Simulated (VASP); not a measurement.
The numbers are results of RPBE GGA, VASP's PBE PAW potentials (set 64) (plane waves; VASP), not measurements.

The input files of a VASP run:

KPOINTS:
```
k-points along high-symmetry lines
10
Line-mode
Reciprocal
  0.000000   0.000000   0.000000 ! GAMMA
  0.000000   0.500000   0.000000 ! X

  0.000000   0.500000   0.000000 ! X
  0.500000   0.500000   0.000000 ! M

  0.500000   0.500000   0.000000 ! M
  0.000000   0.000000   0.000000 ! GAMMA

  0.000000   0.000000   0.000000 ! GAMMA
  0.000000   0.000000   0.500000 ! Z

  0.000000   0.000000   0.500000 ! Z
  0.000000   0.500000   0.500000 ! R

  0.000000   0.500000   0.500000 ! R
  0.500000   0.500000   0.500000 ! A

  0.500000   0.500000   0.500000 ! A
  0.000000   0.000000   0.500000 ! Z

  0.000000   0.500000   0.000000 ! X
  0.000000   0.500000   0.500000 ! R

  0.500000   0.500000   0.000000 ! M
  0.500000   0.500000   0.500000 ! A
```

**POSCAR**
```
PbO2
1.0
  5.1517483682   0.0000000000   0.0000000000
  0.0000000000   5.1517483682   0.0000000000
  0.0000000000   0.0000000000   3.4605085929
Pb O
2 4
Direct
  1.0000000000   1.0000000000   1.0000000000
  0.5000000000   0.5000000000   0.5000000000
  0.3085460202   0.3085460202   0.0000000000
  0.8085460202   0.1914539798   0.5000000000
  0.1914539798   0.8085460202   0.5000000000
  0.6914539798   0.6914539798   1.0000000000
```

INCAR:
```
SYSTEM = PbO2
PREC = Accurate; ENCUT = 520; LREAL = F
LASPH = T; ICHARG = 11
EDIFF = 1E-7; NELM = 100; ALGO = Normal
LMAXMIX = 4
ISMEAR = 0; SIGMA = 0.05
GGA = RP
LWAVE = F; LCHARG = F; LORBIT = 11
```

POTCAR, in this order: Pb_d O (PBE.64 set). Program: vasp_std. Read from the step before: CHGCAR.

Output

**OSZICAR**
```
       N       E                     dE             d eps       ncg     rms          rms(c)
DAV:   1     0.666021171520E+03    0.66602E+03   -0.26429E+04  5580   0.201E+03
DAV:   2     0.622886993637E+02   -0.60373E+03   -0.58579E+03  6094   0.545E+02
DAV:   3    -0.252787595822E+02   -0.87567E+02   -0.85663E+02  7173   0.225E+02
DAV:   4    -0.292923996403E+02   -0.40136E+01   -0.39915E+01  6498   0.513E+01
DAV:   5    -0.294799208606E+02   -0.18752E+00   -0.18745E+00  7674   0.109E+01
DAV:   6    -0.294856994954E+02   -0.57786E-02   -0.57785E-02  7256   0.180E+00
DAV:   7    -0.294858962365E+02   -0.19674E-03   -0.19674E-03  7954   0.272E-01
DAV:   8    -0.294858977757E+02   -0.15391E-05   -0.15390E-05  7227   0.283E-02
DAV:   9    -0.294858978116E+02   -0.35900E-07   -0.35681E-07  6091   0.428E-03
   1 F= -.29485898E+02 E0= -.29485410E+02  d E =-.975009E-03
```

**OUTCAR**
```
 val. band max:        3.5083222129   @ k =   0.0000   0.0000   0.1667

 cond. band min:       3.5747345204   @ k =   0.1111   0.1111   0.0000



 k-point     1 :       0.0000    0.0000    0.0000
  band No.  band energies     occupation
      1     -14.3254      2.00000
      2     -14.3131      2.00000
      3     -12.8453      2.00000
      4     -12.8453      2.00000
      5     -11.9844      2.00000
      6     -11.8773      2.00000
      7     -11.8393      2.00000
      8     -11.8393      2.00000
      9     -11.7211      2.00000
     10     -11.6516      2.00000
     11     -11.6230      2.00000
     12     -11.5806      2.00000
     13     -11.5806      2.00000
     14      -9.7922      2.00000
     15      -4.2339      2.00000
     16       0.5518      2.00000
     17       0.5556      2.00000
     18       0.5556      2.00000
     19       0.9760      2.00000
     20       1.7759      2.00000
     21       1.8975      2.00000
     22       2.8158      2.00000
     23       2.9234      2.00000
     24       2.9234      2.00000
     25       3.0392      2.00000
     26       3.0392      2.00000
     27       3.6537      0.00100
     28       7.2412      0.00000
     29       9.3523      0.00000
     30       9.3523      0.00000
     31      13.2477      0.00000

 k-point     2 :       0.0000    0.0556    0.0000
  band No.  band energies     occupation
      1     -14.3209      2.00000
      2     -14.3068      2.00000
      3     -12.8751      2.00000
      4     -12.8591      2.00000
      5     -11.9514      2.00000
      6     -11.8733      2.00000
      7     -11.8390      2.00000
      8     -11.8390      2.00000
      9     -11.7202      2.00000
     10     -11.6475      2.00000
     11     -11.6236      2.00000
     12     -11.5810      2.00000
     13     -11.5809      2.00000
     14      -9.8027      2.00000
     15      -4.2153      2.00000
     16       0.3093      2.00000
     17       0.5610      2.00000
     18       0.5682      2.00000
...
```

The density is held fixed in this step, so its total energy and stress have no physical meaning. The band edges are taken only from the sampled points, 10 to a line. Bands can cross between these points, so the small gap between the printed edges doesn't show that the compound is gapped at this level. Unless said otherwise, spin-orbit coupling is left out, though it shifts the bands of the heavy elements here.

The compound is PbO2 in the rutile structure. It was relaxed first, which changed the volume by +10 %.
